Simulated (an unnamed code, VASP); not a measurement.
**C ((14,0) graphene nanotube bundle) in two plane-wave programs**

Wanted: the spread between two codes on one cell, functional and k mesh. The structure shown is the start of the unnamed-code relaxation below; VASP solves that cell, so the two are compared at the walk's first step.

Program: the unnamed code. Level of theory: plane waves, with VASP 6.6.1 beside it; PBE with D4. Results are calculated unless marked as measured.

## 1. Starting point

The cell holds 112 atoms: 112 C. Cell: a = 14.335 Å, b = 13.864 Å, c = 8.440 Å, α = 90.0°, β = 90.0°, γ = 121.1°. It derives from C (graphene). As first built, before any earlier steps moved the atoms or strained the cell (in the runner's words): graphene sheet (a = 2.46 A) rolled into an (14,0) tube of diameter 10.96 A, 2 periods, hexagonal bundle with 3.3 A between walls; minimised with a classical potential (cell length normal to the plane free). The structure's axis is c.

## 2. The unnamed code: relaxation, PBE with D4

The unnamed code runs on its default PAW (the set named soft_2) files.

The two programs are compared at the cell with which this relaxation starts, whose forces are those of its first step.

The input, input.yaml:

```yaml
crystal:
  lattice:
    - [14.3355, 0.0, 0.0]
    - [-7.16775, 11.8669, 0.0]
    - [0.0, 0.0, 8.43994]
  atoms:
    - { symbol: C, position: [0.38621, 0.0, 0.17575] }
    - { symbol: C, position: [0.42788, 0.10226, 0.09235] }
    - { symbol: C, position: [0.44756, 0.19909, 0.17571] }
    - { symbol: C, position: [0.44318, 0.28479, 0.0922] }
    - { symbol: C, position: [0.42788, 0.10226, 0.42567] }
    - { symbol: C, position: [0.44756, 0.19909, 0.34231] }
    - { symbol: C, position: [0.41566, 0.35474, 0.17564] }
    - { symbol: C, position: [0.36872, 0.40722, 0.0923] }
    - { symbol: C, position: [0.44318, 0.28479, 0.42582] }
    - { symbol: C, position: [0.41566, 0.35474, 0.34238] }
    - { symbol: C, position: [0.30489, 0.44069, 0.17578] }
    - { symbol: C, position: [0.2261, 0.4522, 0.09244] }
    - { symbol: C, position: [0.36872, 0.40722, 0.42572] }
    - { symbol: C, position: [0.30489, 0.44069, 0.34224] }
    - { symbol: C, position: [0.1358, 0.44069, 0.17578] }
    - { symbol: C, position: [0.0385, 0.40722, 0.0923] }
    - { symbol: C, position: [0.2261, 0.4522, 0.42558] }
    - { symbol: C, position: [0.1358, 0.44069, 0.34224] }
    - { symbol: C, position: [0.93907, 0.35474, 0.17564] }
    - { symbol: C, position: [0.84161, 0.28479, 0.0922] }
    - { symbol: C, position: [0.0385, 0.40722, 0.42572] }
    - { symbol: C, position: [0.93907, 0.35474, 0.34238] }
    - { symbol: C, position: [0.75153, 0.19909, 0.17571] }
    - { symbol: C, position: [0.67439, 0.10226, 0.09235] }
    - { symbol: C, position: [0.84161, 0.28479, 0.42582] }
    - { symbol: C, position: [0.75153, 0.19909, 0.34231] }
    - { symbol: C, position: [0.61379, 0.0, 0.17575] }
    - { symbol: C, position: [0.57212, 0.89774, 0.09235] }
    - { symbol: C, position: [0.67439, 0.10226, 0.42567] }
    - { symbol: C, position: [0.61379, 0.0, 0.34227] }
[... 76 atom lines left out ...]
    - { symbol: C, position: [0.24847, 0.80091, 0.67571] }
    - { symbol: C, position: [0.32561, 0.89774, 0.59235] }
    - { symbol: C, position: [0.15839, 0.71521, 0.92582] }
    - { symbol: C, position: [0.24847, 0.80091, 0.84231] }
    - { symbol: C, position: [0.32561, 0.89774, 0.92567] }
    - { symbol: C, position: [0.38621, 0.0, 0.84227] }
kpoints:
  mp_grid: { grid: [1, 1, 2] }
hamiltonian:
  xc: pbe
  dispersion: d4
scf:
  occupations: { method: gaussian, width: 0.025 }
output:
  forces: true
  eigenvalues: true
  stress: true
relax:
  f_tol: 0.05
  max_steps: 70
```

Run with:

```bash
dft run input.yaml --threads 8 --pin off --max-ram 15872MiB --backend cpu --events-out ev --progress --plain --runs-dir out
```

Numbers of over 12 decimals in the logs are rounded to 6 here.

The program printed:

```text
Warning: the atoms were moved onto the symmetric positions of the space group found under crystal.symmetry.tolerance 1.0e-5 (fractional; no operation is sought that the atoms, as they stand in a round, miss by more than twice it, and no atom is moved by as much as it), and the run uses the moved positions. Before a round's move an operation carried an atom to 1.43e-4 Å from where it should land, the largest such dist [...]
[...]
- { symbol: C, position: [0.451469, 0.200787, 0.342466] }
    - { symbol: C, position: [0.419055, 0.357556, 0.175489] }
    - { symbol: C, position: [0.371671, 0.410423, 0.092444] }
    - { symbol: C, position: [0.446978, 0.287165, 0.425658] }
    - { symbol: C, position: [0.419055, 0.357556, 0.342531] }
    - { symbol: C, position: [0.307360, 0.444240, 0.175623] }
    - { symbol: C, position: [0.227951, 0.455903, 0.092590] }
    - { symbol: C, position: [0.371671, 0.410423, 0.425576] }
    - { symbol: C, position: [0.307360, 0.444240, 0.342397] }
    - { symbol: C, position: [0.136881, 0.444240, 0.175623] }
    - { symbol: C, position: [0.038752, 0.410423, 0.092444] }
    - { symbol: C, position: [0.227951, 0.455903, 0.425430] }
    - { symbol: C, position: [0.136881, 0.444240, 0.342397] }
    - { symbol: C, position: [0.938501, 0.357556, 0.175489] }
    - { symbol: C, position: [0.840187, 0.287165, 0.092362] }
    - { symbol: C, position: [0.038752, 0.410423, 0.425576] }
    - { symbol: C, position: [0.938501, 0.357556, 0.342531] }
    - { symbol: C, position: [0.749318, 0.200787, 0.175554] }
    - { symbol: C, position: [0.671580, 0.103122, 0.092506] }
    - { symbol: C, position: [0.840187, 0.287165, 0.425658] }
    - { symbol: C, position: [0.749318, 0.200787, 0.342466] }
    - { symbol: C, position: [0.610526, 0, 0.175605] }
    - { symbol: C, position: [0.568458, 0.896878, 0.092506] }
    - { symbol: C, position: [0.671580, 0.103122, 0.425514] }
[...]
- { symbol: C, position: [0.961248, 0.589577, 0.925576] }
    - { symbol: C, position: [0.061499, 0.642444, 0.842531] }
    - { symbol: C, position: [0.250682, 0.799213, 0.675554] }
    - { symbol: C, position: [0.328420, 0.896878, 0.592506] }
    - { symbol: C, position: [0.159813, 0.712835, 0.925658] }
    - { symbol: C, position: [0.250682, 0.799213, 0.842466] }
    - { symbol: C, position: [0.328420, 0.896878, 0.925514] }
    - { symbol: C, position: [0.389474, 0, 0.842415] }
```

It took 35 s on 8 threads of Arm Neoverse V2, shared host; peak memory 4.7 GiB.

## 3. VASP: single point, PBE with D4, start cell, pair 1

The same cell, functional, mesh and smearing now go to VASP, with its own data sets.

Lines of VASP's logs that name or quote its potential files are left out.

The input, INCAR:

```
SYSTEM = C
PREC = Accurate
ENCUT = 520
EDIFF = 1E-06
NELM = 120
ISMEAR = 0
SIGMA = 0.025
LREAL = Auto
ALGO = Normal
GGA = PE
IVDW = 13
NBANDS = 304
LORBIT = 11
LWAVE = .FALSE.
LCHARG = .FALSE.
ISIF = 2
LASPH = .TRUE.
GGA_COMPAT = .FALSE.
EFERMI = MIDGAP
KPAR = 2
NCORE = 2
```

The input, POSCAR:

```
C
1.0
   14.3355000000      0.0000000000      0.0000000000
   -7.1677500000     11.8669000000      0.0000000000
    0.0000000000      0.0000000000      8.4399400000
C
112
Direct
    0.3862090614      0.0000000000      0.1757494721
    0.4278744070      0.1022592252      0.0923484053
    0.4475612117      0.1990915909      0.1757109648
    0.4431825855      0.2847921530      0.0921973379
    0.4278744070      0.1022592252      0.4256683104
    0.4475612117      0.1990915909      0.3423057510
    0.4156663050      0.3547430247      0.1756398742
    0.3687176999      0.4072167120      0.0922980495
    0.4431825855      0.2847921530      0.4258193778
    0.4156663050      0.3547430247      0.3423768415
    0.3048875975      0.4406879640      0.1757761311
    0.2260994868      0.4521989736      0.0924402306
    0.3687176999      0.4072167120      0.4257186662
    0.3048875975      0.4406879640      0.3422405846
    0.1358003665      0.4406879640      0.1757761311
    0.0384990121      0.4072167120      0.0922980495
    0.2260994868      0.4521989736      0.4255764851
    0.1358003665      0.4406879640      0.3422405846
    0.9390767197      0.3547430247      0.1756398742
    0.8416095675      0.2847921530      0.0921973379
    0.0384990121      0.4072167120      0.4257186662
    0.9390767197      0.3547430247      0.3423768415
    0.7515303792      0.1990915909      0.1757109648
    0.6743848182      0.1022592252      0.0923484053
    0.8416095675      0.2847921530      0.4258193778
    0.7515303792      0.1990915909      0.3423057510
    0.6137909386      0.0000000000      0.1757494721
    0.5721255930      0.8977407748      0.0923484053
    0.6743848182      0.1022592252      0.4256683104
    0.6137909386      0.0000000000      0.3422672436
[... 76 atom lines left out ...]
    0.2484696208      0.8009084091      0.6757109648
    0.3256151818      0.8977407748      0.5923484053
    0.1583904325      0.7152078470      0.9258193778
    0.2484696208      0.8009084091      0.8423057510
    0.3256151818      0.8977407748      0.9256683104
    0.3862090614      0.0000000000      0.8422672436
```

The input, KPOINTS:

```
Automatic mesh
0
Gamma
1 1 2
0 0 0
```

Potentials, in the order of the species: C (PBE family, release 64).

Run with:

```bash
mpirun -np 16 vasp_std
```

The program printed:

```text
[banner, memory and clock lines left out]
running   16 mpi-ranks, on    1 nodes
[...]
LDA part: xc-table for (Slater+PW92), standard interpolation
 POSCAR, INCAR and KPOINTS ok, starting setup
[...]
entering main loop
       N       E                     dE             d eps       ncg     rms          rms(c)
DAV:   1     0.265605527202E+04    0.26561E+04   -0.21625E+05  1216   0.132E+03
DAV:   2    -0.781673537038E+03   -0.34377E+04   -0.32714E+04  1584   0.309E+02
DAV:   3    -0.109106141338E+04   -0.30939E+03   -0.30551E+03  1424   0.918E+01
DAV:   4    -0.109978512093E+04   -0.87237E+01   -0.86891E+01  1576   0.170E+01
[...]
DAV:  19    -0.102336484271E+04   -0.20733E-05   -0.86443E-08   888   0.519E-04    0.228E-04
DAV:  20    -0.102336484396E+04   -0.12565E-05   -0.51827E-08   840   0.341E-04    0.956E-05
DAV:  21    -0.102336484399E+04   -0.25138E-07   -0.11762E-08   864   0.173E-04
   1 F= -.10392006E+04 E0= -.10392006E+04  d E =-.101674E-29
```

OUTCAR, selected parts (step 3):

```text
  FREE ENERGIE OF THE ION-ELECTRON SYSTEM (eV)
  ---------------------------------------------------
  free  energy   TOTEN  =     -1039.2006082818 eV

  energy  without entropy=    -1039.2006082818  energy(sigma->0) =    -1039.20060828
```

The run ends at a pressure of 6.22 GPa, with forces up to 0.15 eV/Å.

## 4. Side by side

Known differences besides the potentials themselves: the unnamed code takes its cutoff from its data sets, VASP runs at 520 eV. Total energies have different zeros and are not compared.

Forces on 10 of the 112 atoms, those with the largest forces and the largest differences (eV/Å; atoms numbered as in POSCAR):

```
atom         unnamed x, y, z            VASP x, y, z
  C3    0.127, 0.063, -0.011    0.135, 0.066, -0.002
  C6     0.127, 0.063, 0.011     0.135, 0.066, 0.002
 C11    0.023, 0.122, -0.015    0.024, 0.132, -0.005
 C14     0.023, 0.122, 0.015     0.024, 0.132, 0.005
 C15   -0.023, 0.122, -0.015   -0.024, 0.132, -0.005
 C23   -0.127, 0.063, -0.011   -0.135, 0.066, -0.002
 C26    -0.127, 0.063, 0.011    -0.135, 0.066, 0.002
 C31  -0.127, -0.063, -0.011  -0.135, -0.066, -0.002
 C54    0.127, -0.063, 0.011    0.135, -0.066, 0.002
 C62     0.127, 0.063, 0.011     0.135, 0.066, 0.002
```

The forces differ by 6.2 meV/Å r.m.s., which is 8.0 % of the r.m.s. force of 0.078 eV/Å (both taken over all components). Where the cell holds vacuum, a pressure given here is an average over it and none of the material.

## 5. The unnamed code: relaxation, PBE with D4

The two programs are compared at the cell with which this relaxation starts, whose forces are those of its first step.

The structure compared here is the start of the unnamed-code relaxation; VASP solves that cell, so the two are compared at the walk's first step.

input.yaml, as its differences from that of step 2:

```diff
@@ -2,5 +2,5 @@
   lattice:
-    - [14.3355, 0.0, 0.0]
-    - [-7.16775, 11.8669, 0.0]
-    - [0.0, 0.0, 8.43994]
+    - [14.18616, 0.0, 0.0]
+    - [-7.09309, 11.74328, 0.0]
+    - [0.0, 0.0, 8.35202]
   atoms:
```

Run with:

```bash
dft run input.yaml --threads 8 --pin off --max-ram 15872MiB --backend cpu --events-out ev --progress --plain --runs-dir out
```

The program printed:

```text
[...]
- { symbol: C, position: [0.458223, 0.203354, 0.342696] }
    - { symbol: C, position: [0.422791, 0.359944, 0.175300] }
    - { symbol: C, position: [0.374273, 0.412782, 0.092608] }
    - { symbol: C, position: [0.452827, 0.290202, 0.425455] }
    - { symbol: C, position: [0.422791, 0.359944, 0.342720] }
    - { symbol: C, position: [0.310013, 0.447919, 0.175436] }
    - { symbol: C, position: [0.230211, 0.460422, 0.092822] }
    - { symbol: C, position: [0.374273, 0.412782, 0.425412] }
[...]
- { symbol: C, position: [0.162624, 0.709798, 0.925455] }
    - { symbol: C, position: [0.254869, 0.796646, 0.842696] }
    - { symbol: C, position: [0.332949, 0.895656, 0.925313] }
    - { symbol: C, position: [0.394060, 0, 0.842575] }
```

The job ended after 44 s (8 threads of Arm Neoverse V2, shared host; peak memory 4.5 GiB).

## 6. VASP: single point, PBE with D4, start cell, pair 2

The same cell, functional, mesh and smearing now go to VASP, with its own data sets.

INCAR is that of step 3.

The input, POSCAR:

```
C
1.0
   14.1861600000      0.0000000000      0.0000000000
   -7.0930900000     11.7432800000      0.0000000000
    0.0000000000      0.0000000000      8.3520200000
C
112
Direct
    0.3862074021      0.0000000000      0.1757532909
    0.4278748979      0.1022618893      0.0923513115
    0.4475575920      0.1990917359      0.1757083915
    0.4431785002      0.2847918129      0.0922016471
    0.4278748979      0.1022618893      0.4256718734
    0.4475575920      0.1990917359      0.3423147933
    0.4156612097      0.3547381992      0.1756395459
    0.3687191540      0.4072192778      0.0923034188
    0.4431785002      0.2847918129      0.4258215378
    0.4156612097      0.3547381992      0.3423836390
    0.3048880573      0.4406894837      0.1757802304
    0.2260969819      0.4521981934      0.0924411101
    0.3687191540      0.4072192778      0.4257197660
    0.3048880573      0.4406894837      0.3422429544
    0.1357971969      0.4406894837      0.1757802304
    0.0384958942      0.4072192778      0.0923034188
    0.2260969819      0.4521981934      0.4255820748
    0.1357971969      0.4406894837      0.3422429544
    0.9390727601      0.3547381992      0.1756395459
    0.8416090832      0.2847918129      0.0922016471
    0.0384958942      0.4072192778      0.4257197660
    0.9390727601      0.3547381992      0.3423836390
    0.7515299143      0.1990917359      0.1757083915
    0.6743827619      0.1022618893      0.0923513115
    0.8416090832      0.2847918129      0.4258215378
    0.7515299143      0.1990917359      0.3423147933
    0.6137883684      0.0000000000      0.1757532909
    0.5721208726      0.8977381106      0.0923513115
    0.6743827619      0.1022618893      0.4256718734
    0.6137883684      0.0000000000      0.3422698940
[... 76 atom lines left out ...]
    0.2484658562      0.8009082642      0.6757083915
    0.3256130086      0.8977381106      0.5923513115
    0.1583866873      0.7152081872      0.9258215378
    0.2484658562      0.8009082642      0.8423147933
    0.3256130086      0.8977381106      0.9256718734
    0.3862074021      0.0000000000      0.8422698940
```

KPOINTS is that of step 3.

Run with:

```bash
mpirun -np 16 vasp_std
```

The program printed:

```text
[... set-up lines as in an earlier step ...]
 entering main loop
       N       E                     dE             d eps       ncg     rms          rms(c)
DAV:   1     0.268533792772E+04    0.26853E+04   -0.21852E+05  1232   0.132E+03
DAV:   2    -0.790461859518E+03   -0.34758E+04   -0.33051E+04  1568   0.313E+02
DAV:   3    -0.109561537146E+04   -0.30515E+03   -0.30134E+03  1408   0.917E+01
DAV:   4    -0.110404866666E+04   -0.84333E+01   -0.83999E+01  1568   0.169E+01
[...]
DAV:  19    -0.102025656543E+04   -0.20905E-05   -0.84653E-08   888   0.538E-04    0.248E-04
DAV:  20    -0.102025656671E+04   -0.12818E-05   -0.53610E-08   824   0.362E-04    0.951E-05
DAV:  21    -0.102025656674E+04   -0.32589E-07   -0.11461E-08   872   0.189E-04
   1 F= -.10365336E+04 E0= -.10365336E+04  d E =-.574372E-30
```

From OUTCAR (step 6):

```text
  FREE ENERGIE OF THE ION-ELECTRON SYSTEM (eV)
  ---------------------------------------------------
  free  energy   TOTEN  =     -1036.5335658528 eV

  energy  without entropy=    -1036.5335658528  energy(sigma->0) =    -1036.53356585
```

The run ends at a pressure of 13.04 GPa, with forces up to 0.31 eV/Å.

## 7. Differences

Forces on 10 of the 112 atoms, those with the largest forces and the largest differences (eV/Å; atoms numbered as in POSCAR):

```
atom         unnamed x, y, z            VASP x, y, z
  C1    0.257, 0.000, -0.010    0.274, 0.000, -0.003
  C3    0.265, 0.135, -0.022    0.276, 0.135, -0.012
  C6     0.265, 0.135, 0.022     0.276, 0.135, 0.012
 C23   -0.265, 0.135, -0.022   -0.276, 0.135, -0.012
 C26    -0.265, 0.135, 0.022    -0.276, 0.135, 0.012
 C27   -0.257, 0.000, -0.010   -0.274, 0.000, -0.003
 C30    -0.257, 0.000, 0.010    -0.274, 0.000, 0.003
 C31  -0.265, -0.135, -0.022  -0.276, -0.135, -0.012
 C54    0.265, -0.135, 0.022    0.276, -0.135, 0.012
 C62     0.265, 0.135, 0.022     0.276, 0.135, 0.012
```

The forces differ by 7.2 meV/Å r.m.s., which is 4.5 % of the r.m.s. force of 0.159 eV/Å (both taken over all components). Where the cell holds vacuum, a pressure given here is an average over it and none of the material.

(Part 1 of 2 ends here.)

[Lines on the potential files, build, host, timing and source positions are cut from VASP's logs without a mark.]

[Logs are printed without paths, hosts, clocks, repeated set-up lines and the standing remarks that a program may print on its own settings, such as how far it seeks lower states.]

[Hosts, paths, dates, database ids (printed as entryN), source tags and the programs' standing remarks are cut or masked in the printed files.]

[VASP runs that did not converge can be left out without a line of their own.]
